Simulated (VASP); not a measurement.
All values below come from PBEsol GGA, VASP's PBE PAW potentials (set 64) (plane waves; VASP).

VASP input:

**INCAR**
```
SYSTEM=TlCl
PREC=Accurate; ENCUT=520; LREAL=.False.
LASPH=.True.
EDIFF=1E-6; NELM=100; ALGO=Normal
LMAXMIX=4
ISMEAR=0; SIGMA=0.05
GGA=PS
IBRION=2; NSW=60; ISIF=3
EDIFFG=-0.01
LWAVE=.False.; LCHARG=.False.
```

POSCAR:
```
TlCl
1.0
  3.8400000000   0.0000000000   0.0000000000
  0.0000000000   3.8400000000   0.0000000000
  0.0000000000   0.0000000000   3.8400000000
Tl Cl
1 1
Cart
  0.0000000000   0.0000000000   0.0000000000
  1.9200000000   1.9200000000   1.9200000000
```

**KPOINTS**
```
kpoints
0
G
  6 6 6
0 0 0
```

POTCAR, in this order: Tl_d Cl (PBE.64 set). Program: vasp_std.

What VASP printed:

File OSZICAR:
```
       N       E                     dE             d eps       ncg     rms          rms(c)
DAV:   1     0.966272529577E+02    0.96627E+02   -0.10041E+04   592   0.125E+03
DAV:   2    -0.270989313747E+01   -0.99337E+02   -0.95850E+02   704   0.252E+02
DAV:   3    -0.676870803171E+01   -0.40588E+01   -0.40501E+01   626   0.460E+01
DAV:   4    -0.679704068617E+01   -0.28333E-01   -0.28331E-01   674   0.464E+00
DAV:   5    -0.679744252306E+01   -0.40184E-03   -0.40184E-03   668   0.528E-01    0.317E+00
DAV:   6    -0.648113872191E+01    0.31630E+00   -0.64978E-01   644   0.490E+00    0.196E+00
DAV:   7    -0.645713072201E+01    0.24008E-01   -0.11326E-01   584   0.184E+00    0.116E+00
DAV:   8    -0.645447964569E+01    0.26511E-02   -0.16911E-02   632   0.104E+00    0.191E-01
DAV:   9    -0.645427205011E+01    0.20760E-03   -0.15525E-03   628   0.232E-01    0.890E-02
DAV:  10    -0.645438544681E+01   -0.11340E-03   -0.23380E-04   584   0.101E-01    0.277E-02
DAV:  11    -0.645438295079E+01    0.24960E-05   -0.10072E-05   716   0.227E-02    0.116E-02
DAV:  12    -0.645438308156E+01   -0.13077E-06   -0.15971E-06   538   0.110E-02
   1 F= -.64543831E+01 E0= -.64543831E+01  d E =-.645438E+01
       N       E                     dE             d eps       ncg     rms          rms(c)
DAV:   1    -0.676548854182E+01   -0.31111E+00   -0.55972E+00   560   0.205E+01    0.316E+00
DAV:   2    -0.650198499194E+01    0.26350E+00   -0.57719E-01   560   0.615E+00    0.959E-01
DAV:   3    -0.646936703079E+01    0.32618E-01   -0.12436E-01   560   0.297E+00    0.689E-01
DAV:   4    -0.646854107985E+01    0.82595E-03   -0.33803E-03   590   0.479E-01    0.229E-01
DAV:   5    -0.646847973421E+01    0.61346E-04   -0.44688E-04   608   0.154E-01    0.639E-02
DAV:   6    -0.646848856825E+01   -0.88340E-05   -0.40778E-05   560   0.469E-02    0.182E-02
DAV:   7    -0.646848889714E+01   -0.32889E-06   -0.34426E-06   584   0.138E-02
   2 F= -.64684889E+01 E0= -.64684889E+01  d E =-.141058E-01
       N       E                     dE             d eps       ncg     rms          rms(c)
DAV:   1    -0.653518256356E+01   -0.66694E-01   -0.12343E+00   560   0.972E+00    0.149E+00
DAV:   2    -0.647774711499E+01    0.57435E-01   -0.12225E-01   560   0.284E+00    0.457E-01
DAV:   3    -0.647035587206E+01    0.73912E-02   -0.27923E-02   560   0.141E+00    0.342E-01
DAV:   4    -0.647018671847E+01    0.16915E-03   -0.79099E-04   590   0.229E-01    0.982E-02
DAV:   5    -0.647017273224E+01    0.13986E-04   -0.12378E-04   608   0.810E-02    0.271E-02
DAV:   6    -0.647017465644E+01   -0.19242E-05   -0.10159E-05   560   0.242E-02    0.816E-03
DAV:   7    -0.647017481971E+01   -0.16327E-06   -0.75711E-07   310   0.704E-03
   3 F= -.64701748E+01 E0= -.64701748E+01  d E =-.157917E-01
```

### OUTCAR
```
------------------------ aborting loop because EDIFF is reached ----------------------------------------
  FORCE on cell =-STRESS in cart. coord.  units (eV):
  Direction    XX          YY          ZZ          XY          YZ          ZX
  --------------------------------------------------------------------------------------
  Total        0.0015099      0.0015099      0.0015099      0.0000000      0.0000000     -0.0000000
  in kB        0.0452462      0.0452462      0.0452462      0.0000000      0.0000000     -0.0000000
  external PRESSURE =       0.0452462 kB  Pullay stress =       0.0000000 kB
  volume of cell :       53.47
      direct lattice vectors                 reciprocal lattice vectors
     3.767275420  0.000000000 -0.000000000     0.265443826  0.000000000 -0.000000000
    -0.000000000  3.767275420  0.000000000    -0.000000000  0.265443826  0.000000000
     0.000000000  0.000000000  3.767275420     0.000000000  0.000000000  0.265443826
  FREE ENERGIE OF THE ION-ELECTRON SYSTEM (eV)
  ---------------------------------------------------
  free  energy   TOTEN  =        -6.4701748197 eV

  energy  without entropy=       -6.4701748197  energy(sigma->0) =       -6.47017482

 reached required accuracy - stopping structural energy minimisation
```
(Selected blocks of OUTCAR.)

**CONTCAR**
```
TlCl
   1.00000000000000
     3.7672754200033980    0.0000000000000000   -0.0000000000000000
    -0.0000000000000000    3.7672754200033980    0.0000000000000000
     0.0000000000000000    0.0000000000000000    3.7672754200033980
  Tl              Cl
     1     1
Direct
     0.0000000000000000    0.0000000000000000    0.0000000000000000
     0.5000000000000000    0.5000000000000000    0.5000000000000000
```

Energy and stress use the plane-wave basis of the starting cell.

The compound is TlCl in the CsCl type structure. This run relaxes it. Symmetry was kept, so distortions that lower it aren't found.
